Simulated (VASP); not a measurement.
# AlFe with optB86b-vdW: from relaxation to properties, part 6 of 7

Aim: relax AlFe, then compute properties on the relaxed cell. The start is a cell from a database of measured crystal structures.

VASP 6.6.1, plane waves and PAW; the level of theory is named at each step.

Still holding for the runs below: The magnetic order is the lowest of the few collinear ones that converged above; longer or canted patterns were not tried. The k-mesh is coarse for a metal.

So far, moment of the cell, from the last line of the log (μB): step 2 (magnetic order: ferromagnetic) 0.758; step 8 (second relaxation) 0.756; step 9 (single point with fields (optB86b-vdW)) 0.756; step 10 (band structure (optB86b-vdW)) 0.756; step 11 (total and projected DOS (optB86b-vdW)) 0.703.

### 12. Volume scan with optB86b-vdW

Level of this step: optB86b-vdW, spin-polarised from a ferromagnetic start; plane waves and PAW (Al, Fe) (VASP).

An equation of state needs energies on both sides of the minimum, all on one mesh and cutoff.

File INCAR:

```
SYSTEM = AlFe
PREC = Accurate
ENCUT = 400
EDIFF = 1E-06
NELM = 100
ISMEAR = 1
SIGMA = 0.2
LREAL = .FALSE.
ALGO = Normal
GGA = MK
AGGAC = 0
LUSE_VDW = .TRUE.
PARAM1 = 0.1234
PARAM2 = 1
LASPH = .TRUE.
NBANDS = 13
ISPIN = 2
MAGMOM = -0.024 0.783
LMAXMIX = 4
LORBIT = 11
LWAVE = .FALSE.
LCHARG = .FALSE.
KPAR = 4
ISIF = 2
```

File POSCAR:

```
AlFe
1.0
    2.8016398395      0.0000000000      0.0000000000
    0.0000000000      2.8016398395      0.0000000000
    0.0000000000      0.0000000000      2.8016398395
Al Fe
1 1
Direct
    0.0000000000      0.0000000000      0.0000000000
    0.5000000000      0.5000000000      0.5000000000
```

File KPOINTS:

```
Automatic mesh
0
Gamma
8 8 8
0 0 0
```

PAW data sets: Al and Fe (PBE family, release 64).

Launch:

```
mpirun -np 4 vasp_std
```

What it wrote:

```text
[... set-up lines as in an earlier step ...]
 entering main loop
       N       E                     dE             d eps       ncg     rms          rms(c)
DAV:   1     0.301823719150E+02    0.30182E+02   -0.37633E+03  1868   0.662E+02
DAV:   2    -0.976086109051E+01   -0.39943E+02   -0.36368E+02  1910   0.143E+02
DAV:   3    -0.108990002877E+02   -0.11381E+01   -0.11160E+01  2223   0.283E+01
DAV:   4    -0.109160182898E+02   -0.17018E-01   -0.17011E-01  2086   0.313E+00
DAV:   5    -0.109165669035E+02   -0.54861E-03   -0.54860E-03  2338   0.616E-01    0.143E+01
DAV:   6    -0.121743378098E+02   -0.12578E+01   -0.43403E+01  2080   0.880E+01    0.155E+01
DAV:   7    -0.914064962499E+01    0.30337E+01   -0.24435E+01  2075   0.556E+01    0.259E+00
DAV:   8    -0.911061515848E+01    0.30034E-01   -0.14871E-01  2293   0.371E+00    0.150E+00
DAV:   9    -0.910972871585E+01    0.88644E-03   -0.55836E-02  2131   0.247E+00    0.526E-01
DAV:  10    -0.911000682523E+01   -0.27811E-03   -0.17662E-03  2238   0.307E-01    0.234E-01
DAV:  11    -0.911018800074E+01   -0.18118E-03   -0.78730E-05  2492   0.106E-01    0.150E-01
DAV:  12    -0.911024568798E+01   -0.57687E-04   -0.12327E-04  2484   0.112E-01    0.662E-02
DAV:  13    -0.911025058986E+01   -0.49019E-05   -0.14059E-05  2429   0.465E-02    0.291E-02
DAV:  14    -0.911024933291E+01    0.12570E-05   -0.66851E-07  1090   0.869E-03    0.103E-02
DAV:  15    -0.911024944174E+01   -0.10884E-06   -0.85669E-07  1045   0.127E-02
   1 F= -.91102494E+01 E0= -.91104055E+01  d E =0.468123E-03  mag=     0.7424
```

The job ended after 8.6 s (4 MPI ranks of AMD EPYC 9R45, shared host; peak memory 0.76 GiB).

Parts of OUTCAR (step 12):

```text
   ENCUT  =  400.0 eV  29.40 Ry    5.42 a.u.   4.57  4.57  4.57*2*pi/ulx,y,z

   NELECT =      11.0000    total number of electrons

 E-fermi :   8.7463

 spin component 1
 k-point     1 :       0.0000    0.0000    0.0000
  band No.  band energies     occupation
    ...
      2       5.9692      1.00000
      3       5.9692      1.00000
      4       8.4320      1.02438
      5       8.4320      1.02439
      6       8.4320      1.02439
      7      15.6053      0.00000
      8      15.6053      0.00000
      9      15.6053      0.00000
     10      18.5214      0.00000
     11      18.5214      0.00000
    ...

 k-point     2 :       0.1250    0.0000    0.0000
  band No.  band energies     occupation
    ...
      2       5.9412      1.00000
      3       6.0631      1.00000
      4       8.2485      1.00122
      5       8.2485      1.00122
      6       8.4515      1.02879
      7      13.5824      0.00000
      8      16.0427      0.00000
      9      16.0427      0.00000
     10      18.4196      0.00000
     11      20.3690      0.00000
    ...

Total vdW correction in eV:      1.8254880

  Total        1.7715881      1.7715881      1.7715881      0.0000000      0.0000000     -0.0000000
  in kB      129.0732993    129.0732993    129.0732993      0.0000000      0.0000000     -0.0000000
  external PRESSURE =     129.0732993 kB  Pullay stress =       0.0000000 kB

 POSITION                                       TOTAL-FORCE (eV/Angst)
 -----------------------------------------------------------------------------------
      0.00000      0.00000      0.00000         0.000000      0.000000      0.000000
      1.40082      1.40082      1.40082         0.000000      0.000000      0.000000
 -----------------------------------------------------------------------------------
    total drift:                                0.000000     -0.000000      0.000000

  FREE ENERGIE OF THE ION-ELECTRON SYSTEM (eV)
  ---------------------------------------------------
  free  energy   TOTEN  =        -9.1102494417 eV

  energy  without entropy=       -9.1107175644  energy(sigma->0) =       -9.11040548

Total vdW correction in eV:      1.8254811

 magnetization (x)
# of ion       s       p       d       tot
------------------------------------------
    1       -0.007  -0.015   0.000  -0.022
    2        0.002   0.014   0.745   0.761
--------------------------------------------------
tot         -0.005  -0.001   0.745   0.739

[... 3 parts as in an earlier step ...]

[... 18 further parts left out ...]
```

The scan keeps the cell's shape and the fractional positions fixed.

This step gave:

* SCF cycles: 15
* bands: 13
* irreducible k-points: 35
* free energy (TOTEN): -9.110 eV
* energy at zero smearing: -9.110 eV
* Fermi energy: 8.746 eV
* pressure: 12.91 GPa
* moment of the cell, from the last line of the log: 0.7424 μB

Spin moment in the PAW sphere by atom:

| atom | spin moment in the PAW sphere (μB) |
| --- | --- |
| Al1 | -0.022 |
| Fe2 | 0.761 |

The pressure here is 12.91 GPa.

### 13. Volume scan with optB86b-vdW (run 2)

INCAR is that of step 12.

File POSCAR:

```
AlFe
1.0
    2.8213703476      0.0000000000      0.0000000000
    0.0000000000      2.8213703476      0.0000000000
    0.0000000000      0.0000000000      2.8213703476
Al Fe
1 1
Direct
    0.0000000000      0.0000000000      0.0000000000
    0.5000000000      0.5000000000      0.5000000000
```

KPOINTS is that of step 12.

Launch:

```
mpirun -np 4 vasp_std
```

What it wrote:

```text
[... set-up lines as in an earlier step ...]
 entering main loop
       N       E                     dE             d eps       ncg     rms          rms(c)
DAV:   1     0.309451212892E+02    0.30945E+02   -0.37635E+03  1860   0.656E+02
DAV:   2    -0.970818369199E+01   -0.40653E+02   -0.36967E+02  1890   0.144E+02
DAV:   3    -0.109288620011E+02   -0.12207E+01   -0.11996E+01  2286   0.294E+01
DAV:   4    -0.109457092031E+02   -0.16847E-01   -0.16843E-01  2076   0.306E+00
DAV:   5    -0.109462291356E+02   -0.51993E-03   -0.51992E-03  2307   0.603E-01    0.140E+01
DAV:   6    -0.123641539458E+02   -0.14179E+01   -0.45170E+01  2090   0.886E+01    0.160E+01
DAV:   7    -0.916743135896E+01    0.31967E+01   -0.25697E+01  2075   0.563E+01    0.261E+00
DAV:   8    -0.914273798020E+01    0.24693E-01   -0.15271E-01  2261   0.361E+00    0.156E+00
DAV:   9    -0.913986071805E+01    0.28773E-02   -0.64860E-02  2113   0.262E+00    0.648E-01
DAV:  10    -0.914108660816E+01   -0.12259E-02   -0.16782E-03  2165   0.357E-01    0.295E-01
DAV:  11    -0.914140458481E+01   -0.31798E-03   -0.11323E-04  2527   0.121E-01    0.208E-01
DAV:  12    -0.914158873516E+01   -0.18415E-03   -0.26848E-04  2479   0.166E-01    0.857E-02
DAV:  13    -0.914161070248E+01   -0.21967E-04   -0.74635E-05  2577   0.102E-01    0.353E-02
DAV:  14    -0.914161249942E+01   -0.17969E-05   -0.29395E-06  1542   0.202E-02    0.144E-02
DAV:  15    -0.914161325901E+01   -0.75959E-06   -0.22699E-06  1056   0.178E-02
   1 F= -.91416133E+01 E0= -.91417193E+01  d E =0.318238E-03  mag=     0.7486
```

Wall time 8.6 s (4 MPI ranks); peak memory 0.76 GiB; 26 s of CPU time.

From OUTCAR (step 13):

```text
   ENCUT  =  400.0 eV  29.40 Ry    5.42 a.u.   4.60  4.60  4.60*2*pi/ulx,y,z

   NELECT =      11.0000    total number of electrons

 E-fermi :   8.5236

 spin component 1
 k-point     1 :       0.0000    0.0000    0.0000
  band No.  band energies     occupation
    ...
      2       5.8126      1.00000
      3       5.8126      1.00000
      4       8.1881      1.01954
      5       8.1881      1.01954
      6       8.1881      1.01954
      7      15.2392      0.00000
      8      15.2392      0.00000
      9      15.2392      0.00000
     10      18.1728      0.00000
     11      18.1728      0.00000
    ...

 k-point     2 :       0.1250    0.0000    0.0000
  band No.  band energies     occupation
    ...
      2       5.7824      1.00000
      3       5.9037      1.00000
      4       8.0109      1.00087
      5       8.0109      1.00087
      6       8.2079      1.02406
      7      13.2413      0.00000
      8      15.6700      0.00000
      9      15.6700      0.00000
     10      18.0825      0.00000
     11      19.9852      0.00000
    ...

Total vdW correction in eV:      1.8429544

  Total        1.1400370      1.1400370      1.1400370      0.0000000      0.0000000      0.0000000
  in kB       81.3297132     81.3297132     81.3297132      0.0000000      0.0000000      0.0000000
  external PRESSURE =      81.3297132 kB  Pullay stress =       0.0000000 kB

 POSITION                                       TOTAL-FORCE (eV/Angst)
 -----------------------------------------------------------------------------------
      0.00000      0.00000      0.00000         0.000000      0.000000      0.000000
      1.41069      1.41069      1.41069         0.000000      0.000000      0.000000
 -----------------------------------------------------------------------------------
    total drift:                                0.000000     -0.000000      0.000000

  FREE ENERGIE OF THE ION-ELECTRON SYSTEM (eV)
  ---------------------------------------------------
  free  energy   TOTEN  =        -9.1416132590 eV

  energy  without entropy=       -9.1419314970  energy(sigma->0) =       -9.14171934

Total vdW correction in eV:      1.8429354

 magnetization (x)
# of ion       s       p       d       tot
------------------------------------------
    1       -0.007  -0.015   0.000  -0.022
    2        0.002   0.013   0.755   0.770
--------------------------------------------------
tot         -0.005  -0.002   0.755   0.747

[... 4 parts as in an earlier step ...]

[... 17 further parts left out ...]
```

Numbers from this step:

| Property | Result |
| --- | --- |
| free energy (TOTEN) | -9.142 eV |
| energy at zero smearing | -9.142 eV |
| Fermi energy | 8.524 eV |
| pressure | 8.133 GPa |
| moment of the cell, from the last line of the log | 0.7486 μB |

The pressure falls from 12.91 to 8.13 GPa.

The run ends at a pressure of 8.13 GPa.

### 14. Volume scan with optB86b-vdW (run 3)

INCAR is that of step 13.

File POSCAR:

```
AlFe
1.0
    2.8408286890      0.0000000000      0.0000000000
    0.0000000000      2.8408286890      0.0000000000
    0.0000000000      0.0000000000      2.8408286890
Al Fe
1 1
Direct
    0.0000000000      0.0000000000      0.0000000000
    0.5000000000      0.5000000000      0.5000000000
```

KPOINTS is that of step 13.

Launch:

```
mpirun -np 4 vasp_std
```

What it wrote:

```text
[... set-up lines as in an earlier step ...]
 entering main loop
       N       E                     dE             d eps       ncg     rms          rms(c)
DAV:   1     0.270868447238E+02    0.27087E+02   -0.37448E+03  1889   0.658E+02
DAV:   2    -0.987701523558E+01   -0.36964E+02   -0.32913E+02  1915   0.137E+02
DAV:   3    -0.109456003651E+02   -0.10686E+01   -0.10586E+01  2238   0.272E+01
DAV:   4    -0.109608354400E+02   -0.15235E-01   -0.15230E-01  2070   0.296E+00
[...]
DAV:  13    -0.915969904496E+01   -0.36960E-04   -0.73939E-05  2561   0.100E-01    0.216E-02
DAV:  14    -0.915970034036E+01   -0.12954E-05   -0.47754E-06  1647   0.272E-02    0.636E-03
DAV:  15    -0.915970022502E+01    0.11534E-06   -0.25900E-07  1060   0.574E-03
   1 F= -.91597002E+01 E0= -.91597577E+01  d E =0.172406E-03  mag=     0.7528
```

Wall time 11 s (4 MPI ranks); peak memory 0.83 GiB; 33 s of CPU time.

OUTCAR, selected parts (step 14):

```text
  Total        0.5459352      0.5459352      0.5459352     -0.0000000      0.0000000     -0.0000000
  in kB       38.1519311     38.1519311     38.1519311     -0.0000000      0.0000000     -0.0000000
  external PRESSURE =      38.1519311 kB  Pullay stress =       0.0000000 kB

 POSITION                                       TOTAL-FORCE (eV/Angst)
 -----------------------------------------------------------------------------------
      0.00000      0.00000      0.00000         0.000000      0.000000      0.000000
      1.42041      1.42041      1.42041         0.000000      0.000000      0.000000
 -----------------------------------------------------------------------------------
    total drift:                               -0.000000      0.000000      0.000000

  FREE ENERGIE OF THE ION-ELECTRON SYSTEM (eV)
  ---------------------------------------------------
  free  energy   TOTEN  =        -9.1597002250 eV

  energy  without entropy=       -9.1598726309  energy(sigma->0) =       -9.15975769

 magnetization (x)
# of ion       s       p       d       tot
------------------------------------------
    1       -0.007  -0.016   0.000  -0.023
    2        0.002   0.012   0.763   0.777
--------------------------------------------------
tot         -0.006  -0.003   0.763   0.754

[... 1 part as in an earlier step ...]

[... 2 further parts left out ...]
[key lines of the parts left out:]
E-fermi :   8.3097
```

The pressure falls from 8.13 to 3.82 GPa.

The run ends at a pressure of 3.82 GPa.

### 15. Volume scan with optB86b-vdW (run 4)

INCAR is that of step 14.

File POSCAR:

```
AlFe
1.0
    2.8600240597      0.0000000000      0.0000000000
    0.0000000000      2.8600240597      0.0000000000
    0.0000000000      0.0000000000      2.8600240597
Al Fe
1 1
Direct
    0.0000000000      0.0000000000      0.0000000000
    0.5000000000      0.5000000000      0.5000000000
```

KPOINTS is that of step 14.

Launch:

```
mpirun -np 4 vasp_std
```

What it wrote:

```text
[... set-up lines as in an earlier step ...]
 entering main loop
       N       E                     dE             d eps       ncg     rms          rms(c)
DAV:   1     0.297147957540E+02    0.29715E+02   -0.38148E+03  1892   0.662E+02
DAV:   2    -0.979969261658E+01   -0.39514E+02   -0.35654E+02  1895   0.142E+02
DAV:   3    -0.109461773143E+02   -0.11465E+01   -0.11313E+01  2175   0.284E+01
DAV:   4    -0.109628627603E+02   -0.16685E-01   -0.16680E-01  2094   0.306E+00
[...]
DAV:  12    -0.916579056762E+01   -0.17935E-04   -0.85509E-05  2595   0.762E-02    0.869E-02
DAV:  13    -0.916582212094E+01   -0.31553E-04   -0.39441E-05  2417   0.726E-02    0.227E-02
DAV:  14    -0.916582275523E+01   -0.63429E-06   -0.19096E-06  1657   0.120E-02
   1 F= -.91658228E+01 E0= -.91658382E+01  d E =0.464264E-04  mag=     0.7559
```

It took 10 s on 4 MPI ranks; peak memory 0.83 GiB; 31 s of CPU time.

OUTCAR, selected parts (step 15):

```text
  Total       -0.0065645     -0.0065645     -0.0065645      0.0000000     -0.0000000      0.0000000
  in kB       -0.4495751     -0.4495751     -0.4495751      0.0000000     -0.0000000      0.0000000
  external PRESSURE =      -0.4495751 kB  Pullay stress =       0.0000000 kB

  FREE ENERGIE OF THE ION-ELECTRON SYSTEM (eV)
  ---------------------------------------------------
  free  energy   TOTEN  =        -9.1658227552 eV

  energy  without entropy=       -9.1658691816  energy(sigma->0) =       -9.16583823

[... 4 parts as in an earlier step ...]

[... 1 further part left out ...]
[key lines of the parts left out:]
E-fermi :   8.1034
```

The pressure falls from 3.82 to -0.04 GPa.

The run ends at a pressure of -0.04 GPa.

### 16. Volume scan with optB86b-vdW (run 5)

INCAR is that of step 15.

File POSCAR:

```
AlFe
1.0
    2.8789651684      0.0000000000      0.0000000000
    0.0000000000      2.8789651684      0.0000000000
    0.0000000000      0.0000000000      2.8789651684
Al Fe
1 1
Direct
    0.0000000000      0.0000000000      0.0000000000
    0.5000000000      0.5000000000      0.5000000000
```

KPOINTS is that of step 15.

Launch:

```
mpirun -np 4 vasp_std
```

What it wrote:

```text
[... set-up lines as in an earlier step ...]
 entering main loop
       N       E                     dE             d eps       ncg     rms          rms(c)
DAV:   1     0.297352478559E+02    0.29735E+02   -0.37068E+03  1868   0.650E+02
DAV:   2    -0.977513115802E+01   -0.39510E+02   -0.35577E+02  1890   0.141E+02
DAV:   3    -0.109369120905E+02   -0.11618E+01   -0.11461E+01  2258   0.285E+01
DAV:   4    -0.109530986505E+02   -0.16187E-01   -0.16181E-01  2033   0.304E+00
[...]
DAV:  13    -0.916116025490E+01   -0.17996E-04   -0.20385E-05  2322   0.501E-02    0.274E-02
DAV:  14    -0.916116132209E+01   -0.10672E-05   -0.25993E-06  1719   0.139E-02    0.639E-03
DAV:  15    -0.916116119838E+01    0.12370E-06   -0.75470E-07  1060   0.101E-02
   1 F= -.91611612E+01 E0= -.91611391E+01  d E =-.662411E-04  mag=     0.7576
```

Run time: 11 s. Hardware: 4 MPI ranks; peak memory 0.83 GiB.

Parts of OUTCAR (step 16):

```text
  Total       -0.5288341     -0.5288341     -0.5288341      0.0000000      0.0000000     -0.0000000
  in kB      -35.5075609    -35.5075609    -35.5075609      0.0000000      0.0000000     -0.0000000
  external PRESSURE =     -35.5075609 kB  Pullay stress =       0.0000000 kB

 POSITION                                       TOTAL-FORCE (eV/Angst)
 -----------------------------------------------------------------------------------
      0.00000      0.00000      0.00000         0.000000      0.000000      0.000000
      1.43948      1.43948      1.43948         0.000000      0.000000      0.000000
 -----------------------------------------------------------------------------------
    total drift:                               -0.000000      0.000000      0.000000

  FREE ENERGIE OF THE ION-ELECTRON SYSTEM (eV)
  ---------------------------------------------------
  free  energy   TOTEN  =        -9.1611611984 eV

  energy  without entropy=       -9.1610949573  energy(sigma->0) =       -9.16113912

 magnetization (x)
# of ion       s       p       d       tot
------------------------------------------
    1       -0.008  -0.016   0.000  -0.024
    2        0.002   0.010   0.776   0.788
--------------------------------------------------
tot         -0.006  -0.006   0.776   0.764

[... 1 part as in an earlier step ...]

[... 2 further parts left out ...]
[key lines of the parts left out:]
E-fermi :   7.9058
```

The pressure falls from -0.04 to -3.55 GPa.

The run ends at a pressure of -3.55 GPa.

### 17. Volume scan with optB86b-vdW (run 6)

INCAR is that of step 16.

File POSCAR:

```
AlFe
1.0
    2.8976602712      0.0000000000      0.0000000000
    0.0000000000      2.8976602712      0.0000000000
    0.0000000000      0.0000000000      2.8976602712
Al Fe
1 1
Direct
    0.0000000000      0.0000000000      0.0000000000
    0.5000000000      0.5000000000      0.5000000000
```

KPOINTS is that of step 16.

Launch:

```
mpirun -np 4 vasp_std
```

What it wrote:

```text
[... set-up lines as in an earlier step ...]
 entering main loop
       N       E                     dE             d eps       ncg     rms          rms(c)
DAV:   1     0.294269144001E+02    0.29427E+02   -0.37252E+03  1876   0.646E+02
DAV:   2    -0.976116366925E+01   -0.39188E+02   -0.35185E+02  1860   0.138E+02
DAV:   3    -0.109165448720E+02   -0.11554E+01   -0.11395E+01  2268   0.283E+01
DAV:   4    -0.109328680411E+02   -0.16323E-01   -0.16318E-01  2031   0.302E+00
[...]
DAV:  13    -0.914687621652E+01   -0.83568E-05   -0.10799E-05  2146   0.347E-02    0.282E-02
DAV:  14    -0.914687724280E+01   -0.10263E-05   -0.20763E-06  1660   0.122E-02    0.582E-03
DAV:  15    -0.914687707813E+01    0.16467E-06   -0.57350E-07  1045   0.878E-03
   1 F= -.91468771E+01 E0= -.91468258E+01  d E =-.153950E-03  mag=     0.7582
```

Elapsed: 10 s, on 4 MPI ranks; peak memory 0.83 GiB; 32 s of CPU time.

OUTCAR, selected parts (step 17):

```text
  Total       -1.0158565     -1.0158565     -1.0158565     -0.0000000     -0.0000000     -0.0000000
  in kB      -66.8960623    -66.8960623    -66.8960623     -0.0000000     -0.0000000     -0.0000000
  external PRESSURE =     -66.8960623 kB  Pullay stress =       0.0000000 kB

 POSITION                                       TOTAL-FORCE (eV/Angst)
 -----------------------------------------------------------------------------------
      0.00000      0.00000      0.00000         0.000000      0.000000      0.000000
      1.44883      1.44883      1.44883         0.000000      0.000000      0.000000
 -----------------------------------------------------------------------------------
    total drift:                               -0.000000      0.000000      0.000000

  FREE ENERGIE OF THE ION-ELECTRON SYSTEM (eV)
  ---------------------------------------------------
  free  energy   TOTEN  =        -9.1468770781 eV

  energy  without entropy=       -9.1467231277  energy(sigma->0) =       -9.14682576

 magnetization (x)
# of ion       s       p       d       tot
------------------------------------------
    1       -0.008  -0.017   0.000  -0.025
    2        0.001   0.009   0.782   0.792
--------------------------------------------------
tot         -0.007  -0.007   0.782   0.767

[... 1 part as in an earlier step ...]

[... 2 further parts left out ...]
[key lines of the parts left out:]
E-fermi :   7.7147
```

The pressure falls from -3.55 to -6.69 GPa.

The run ends at a pressure of -6.69 GPa.

[end of part 6 of 7]

[Lines on the potential files, build, host, timing and source positions are cut from VASP's logs without a mark.]

[Logs are printed without paths, hosts, clocks, repeated set-up lines and the standing remarks that a program may print on its own settings, such as how far it seeks lower states.]

[Hosts, paths, dates, database ids (printed as entryN), source tags and the programs' standing remarks are cut or masked in the printed files.]

[A measured line is paired with the nearest computed mode of its activity, which favours agreement.]

[In band tables of VASP the shares of atoms and orbitals are scaled to a sum of 1 inside the atoms' spheres.]
